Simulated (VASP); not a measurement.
A 63-atom supercell of SiC (zinc blende) holds Cr on the Si site with a neighbouring C vacancy in charge state -1. It is relaxed twice with PBE, for total moments of 1 and 3 μB. The energies are single points at these geometries, with the moment held, computed with HSE06 screened hybrid, VASP's PBE PAW potentials (set 64) (plane waves; VASP). Settings: PREC = Normal, LREAL = Auto, ISYM = 0, NELECT = 261.0, EDIFF = 1E-5, 400 eV cut-off, 1×1×1 Γ-centred mesh, Gaussian smearing of 0.050 eV, potentials Si C Cr_pv.

The cell is charged, with a uniform compensating background. The supercell is sampled at Γ alone, which is coarse: total energies, pressure and levels can be off, energies of defects by several tenths of an eV.

Task: Which spin state lies lower, and by how much?

Result: The state with 3 μB lies lower, by 0.24 eV.

The cell is a supercell with a defect, built from SiC (zinc blende). The cell's shape comes from a PBE relaxation.
